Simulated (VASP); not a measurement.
VASP runs on TiI3 (space group P6_3/mcm) share one base input (PBEsol GGA, plane waves, VASP's PBE PAW potentials (set 64)) and change the settings named in each case.

**INCAR**
```
ALGO  =  Normal
EDIFF  =  1E-6
ENCUT  =  300
GGA  =  PS
ISIF  =  2
ISMEAR  =  -1
LASPH  =  .True.
LCHARG  =  .False.
LMAXMIX  =  4
LREAL  =  .False.
LWAVE  =  .False.
NELM  =  100
PREC  =  Accurate
SIGMA  =  0.1
SYSTEM  =  TiI3
```

KPOINTS:
```
Automatic mesh
0
Gamma
2 2 2
0 0 0
```

### POSCAR
```
TiI3
7.14160
  1.0000000000   0.0000000000   0.0000000000
 -0.5000000000   0.8660254005   0.0000000000
  0.0000000000   0.0000000000   0.9115884396
I Ti
6 2
Cartesian
  0.3170500000   0.0000000000   0.2278971099
  0.1585250000   0.2745733532   0.6836913297
 -0.1585250000   0.2745733532   0.2278971099
  0.6829500000   0.0000000000   0.6836913297
  0.3414750000   0.5914520473   0.2278971099
 -0.3414750000   0.5914520473   0.6836913297
  0.0000000000   0.0000000000   0.0000000000
  0.0000000000   0.0000000000   0.4557942198
```

POTCAR, in this order: I Ti_sv (PBE.64 set). Program: vasp_std.

```
change                                                                                                                                                                                      E(σ→0) (eV/atom)  pressure (GPa)  largest force (eV/Å)  −TS (eV)
------------------------------------------------------------------------------------------------------------------------------------------------------------------------------------------  ----------------  --------------  --------------------  --------
base run                                                                                                                                                                                             -4.1834           -1.21                 0.237   -0.2820
GGA removed, POTCAR I Ti_sv (LDA.64 set)                                                                                                                                                             -4.4206           -2.57                 0.374   -0.2807
GGA_COMPAT = .FALSE., LNONCOLLINEAR = .TRUE., LSORBIT = .TRUE., MAGMOM = 0.0 0.0 0.0 0.0 0.0 0.0 0.0 0.0 0.0 0.0 0.0 0.0 0.0 0.0 0.0 0.0 0.0 0.0 0.0 0.0 0.0 0.0 0.0 0.0, program vasp_ncl           -4.2854           -1.12                 0.208   -0.2792
KPOINTS 5×5×4 Γ-centred mesh                                                                                                                                                                         -4.1940           -1.31                 0.209   -0.2199
LDAU = .TRUE., LDAUJ = 0 0, LDAUL = -1 2, LDAUTYPE = 2, LDAUU = 0 4.0                                                                                                                                -3.4887            0.14                 0.104   -0.1419
```
 Energies of different potentials or functionals have different zeros.  Unless said otherwise, spin-orbit coupling is left out, though it shifts the bands of the heavy elements here. At 300 eV the pressure can carry a Pulay error. No run lets Ti³⁺ (d¹) form a magnetic moment, so all rows, the one with U included, are for a non-magnetic state that need not be the ground state. The 2×2×2 mesh is coarse: the denser mesh moves the pressure and the largest force about as much as spin-orbit coupling does.

Left out are runs that ran out of time, are held back, or changed the cell or the kind of run, fixed moments of cells without a moment, rows past the twelfth, gaps on odd meshes, pressures of charged cells and columns that move by less than the noise.

The structure comes from a measured TiI3 entry of the Crystallography Open Database, whose conditions weren't checked. The cell was not relaxed at this level, forces remain on its atoms.
